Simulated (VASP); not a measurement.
Input of a VASP 6.6.1 run:

The input INCAR:

```
PREC = Accurate ; ENCUT = 520
EDIFF = 1E-6 ; ISMEAR = 0
SIGMA = 0.1 ; LREAL = False
LASPH = True ; NELM = 100
ALGO = Normal ; ISIF = 2
LWAVE = False ; LCHARG = False
LDIPOL = True ; IDIPOL = 3
DIPOL = 0.5 0.5 0.500 ; GGA = PE
IVDW = 12 ; NBANDS = 20
```

KPOINTS

```
regular mesh
0
Gamma
  6 6 1
```

Contents of POSCAR:

```
TeWS
1.0
    3.6562947200      0.0000000000      0.0000000000
   -1.8281473600      3.1664441112      0.0000000000
    0.0000000000      0.0000000000     32.0000000000
W S Te
1 1 1
Direct
    0.0000000000      0.0000000000      0.5000000000
    0.3333333333      0.6666666667      0.5536345182
    0.3333333333      0.6666666667      0.4463654818
```

Potentials or basis: VASP PAW PBE potentials, release 64 (W_sv, S, Te).

Launch:

```bash
$ cat potpaw_PBE.64/W_sv/POTCAR potpaw_PBE.64/S/POTCAR potpaw_PBE.64/Te/POTCAR > POTCAR
$ mpirun -np 1 vasp_std > vasp.out
```

Problem. What does it give for the largest force?

Solution. 1.843 eV/Å.

Problem. Predict the dispersion energy per atom.

Solution. -0.297 eV.

Forces on the atoms (eV/Å):
```
W    0.000  0.000  1.843
S    0.000  0.000 -0.647
Te   0.000  0.000 -1.196
```

Cost: the PBE+D3(BJ) single point behind this (3 atoms in its input) needed 69 s (wall time) on one MPI rank of Intel Xeon Platinum 8488C (Sapphire Rapids). The host was shared, so the time is rough.
